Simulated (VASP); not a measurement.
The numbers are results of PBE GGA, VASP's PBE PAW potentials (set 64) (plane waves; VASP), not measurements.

VASP ran on this input.

File KPOINTS:
```
Automatic mesh
0
Gamma
1 1 1
0 0 0
```

POSCAR:
```
Pb31SeTe32
1
   13.1200611136     0.0000000000     0.0000000000
    0.0000000000    13.1200611136    -0.0000000000
   -0.0000000000    -0.0000000000    13.1200611136
Te Pb Se
32 31 1
Direct
  0.7575180710   0.2602124113   0.2414527719
  0.0160852864   0.5105119580   0.2409528560
  0.0074041732   0.2645231266   0.4892551389
  0.2527498449   0.2544079772   0.2407019349
  0.5010560220   0.5009933942   0.2322607764
  0.7587073159   0.7596343630   0.2420265038
  0.0112255261   0.0112294826   0.2406946443
  0.5092260474   0.2747746715   0.4886980123
  0.7506786936   0.5015558857   0.4977548843
  0.0081314607   0.7584841216   0.4917083949
  0.7618387258   0.2611742194   0.7428184825
  0.0145773953   0.5118367912   0.7345730784
  0.0125261412   0.2620395569   0.9930839345
  0.2619198849   0.7578388629   0.2410415955
  0.5095792990   0.0167107251   0.2416223172
  0.2724540740   0.5078933180   0.4896623281
  0.5015453266   0.7422556694   0.4999451504
  0.7563363697   0.0105721689   0.4918904891
  0.2547622406   0.2569824127   0.7398144550
  0.5074091650   0.5082603254   0.7586575533
  0.7609269613   0.7613615803   0.7379775671
  0.0129297028   0.0127933223   0.7349237719
  0.5152819473   0.2578789232   0.9903562971
  0.7654391852   0.5074269864   0.9984767935
  0.0086761586   0.7600964308   0.9930586889
  0.2653726280   0.0055346205   0.4903684338
  0.2606194032   0.7603071431   0.7416308434
  0.5105671664   0.0175451562   0.7329411176
  0.2581248101   0.5143876144   0.9894139812
  0.5064084485   0.7664269688   0.9995437415
  0.7598260490   0.0077341736   0.9937881842
  0.2613976373   0.0118812390   0.9933429608
  0.4943009728   0.9972625398   0.0090114096
  0.7442904832   0.2401809653   0.0096948554
  0.7405257546   0.9926749085   0.2581720289
  0.9901353825   0.9906036474   0.0085629698
  0.2425143018   0.2419640869   0.0096836703
  0.4949086761   0.4948205487   0.9937374081
  0.7370830231   0.7372600894   0.0103401506
  0.2443520754   0.9881821422   0.2561941278
  0.4845339398   0.2479813945   0.2509743280
  0.7281152718   0.4894236543   0.2637922653
  0.4998222491   0.9728199437   0.5007454604
  0.7509521938   0.2433822614   0.5132439776
  0.7401941639   0.9946011774   0.7610039827
  0.9968367332   0.4948006106   0.0089955076
  0.2413889491   0.7436288863   0.0090070312
  0.9881657552   0.2438305202   0.2545739266
  0.2483012330   0.4860269236   0.2525413824
  0.4915336366   0.7263277627   0.2652119924
  0.9856506492   0.9873327915   0.5041056515
  0.2371645411   0.2349060687   0.5103392888
  0.7342268654   0.7321277099   0.5090620427
  0.2456017180   0.9919727470   0.7608393846
  0.4866780899   0.2477323892   0.7582848406
  0.7379163785   0.4933103966   0.7663521847
  0.9919953124   0.7405687852   0.2582304216
  0.9802570412   0.4985716190   0.5019108288
  0.2396011684   0.7489158276   0.5107697043
  0.9933011115   0.2441416776   0.7612205550
  0.2448604053   0.4899156449   0.7576016287
  0.4931162816   0.7379590611   0.7684691318
  0.9941500111   0.7417460129   0.7612678851
  0.4643824708   0.4665916056   0.5029682942
```

INCAR:
```
ALGO = Fast
EDIFF = 1E-5
EDIFFG = -0.03
ENCUT = 400
GGA = PE
IBRION = 2
ISIF = 2
ISMEAR = 0
ISYM = 0
LASPH = .TRUE.
LCHARG = .FALSE.
LMAXMIX = 4
LREAL = Auto
LWAVE = .FALSE.
NELM = 100
NELMIN = 4
NSW = 120
PREC = Normal
SIGMA = 0.05
SYSTEM = Pb31SeTe32
```

POTCAR, in this order: Te Pb Se (PBE.64 set). Program: vasp_gam.

The supercell is sampled at Γ alone, which is coarse: total energies, pressure and levels can be off, energies of defects by several tenths of an eV.

**Question.** What does the run give for the energy per atom (σ→0)?

**Answer.** 
- energy per atom (σ→0) = -3.542 eV/atom

File OSZICAR:
```
...
       N       E                     dE             d eps       ncg     rms          rms(c)
DAV:   1    -0.226678500484E+03   -0.75301E-03   -0.40739E-01   400   0.101E+00    0.403E-01
RMM:   2    -0.226680774140E+03   -0.22737E-02   -0.26296E-02   392   0.257E-01    0.105E-01
RMM:   3    -0.226681253134E+03   -0.47899E-03   -0.48984E-03   442   0.105E-01    0.954E-02
RMM:   4    -0.226681270711E+03   -0.17577E-04   -0.57229E-04   420   0.410E-02    0.482E-02
RMM:   5    -0.226681271492E+03   -0.78192E-06   -0.15222E-04   411   0.210E-02    0.170E-02
RMM:   6    -0.226681275899E+03   -0.44066E-05   -0.38212E-05   278   0.106E-02
  74 F= -.22668128E+03 E0= -.22668128E+03  d E =-.353015E-02
```

The cell is a supercell with a defect, built from PbTe (rock salt): Se_Pb. The run is not spin-polarised, so no state with unpaired spins was tried.
